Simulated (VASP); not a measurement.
The cell holds one Cu$_{3}$Au (L1_2) (111) slab, with vacuum along c, ions free to move until forces fall under 0.03 eV/Å, no reconstruction beyond this cell, dipole correction on.

Input:

```
CELL_PARAMETERS angstrom
      5.34594     0.00000     0.00000
     -2.67297     4.62972     0.00000
      0.00000     0.00000    26.03296
ATOMIC_POSITIONS crystal
  Cu 0.83828 0.16172 0.33343
  Cu 0.83828 0.67655 0.33343
  Cu 0.32345 0.16172 0.33343
  Cu 0.16676 0.83324 0.41599
  Cu 0.16676 0.33351 0.41599
  Cu 0.66649 0.83324 0.41599
  Cu 0.50000 0.50000 0.50000
  Cu 0.50000 0.00000 0.50000
  Cu 0.00000 0.50000 0.50000
  Cu 0.83324 0.16676 0.58401
  Cu 0.83324 0.66649 0.58401
  Cu 0.33351 0.16676 0.58401
  Cu 0.16172 0.83828 0.66657
  Cu 0.16172 0.32345 0.66657
  Cu 0.67655 0.83828 0.66657
  Au 0.33333 0.66667 0.33005
  Au 0.66667 0.33333 0.41662
  Au 0.00000 0.00000 0.50000
  Au 0.33333 0.66667 0.58338
  Au 0.66667 0.33333 0.66995
```

Calculation: PBE GGA, VASP's PBE PAW potentials (set 64) (plane waves; VASP). Numerical set-up: 400 eV cut-off, 6×6×1 Γ-centred mesh, first-order Methfessel-Paxton smearing of 0.10 eV, potentials Cu Au.

Slab and bulk use different k-meshes, so the surface energy is good to a few per cent at best. Unless said otherwise, spin-orbit coupling is left out, though it shifts the bands of the heavy elements here.

Question: Predict its surface energy, work function, band gap (on the k-mesh).

Answer: 
```yaml
surface_energy: 1.12 J/m²
work_function: 4.86 eV
band gap (on the k-mesh): none (metal, semimetal or under 0.01 eV)
```

The cell is a thin slab with vacuum, built from Cu3Au (L1_2): (111) face.
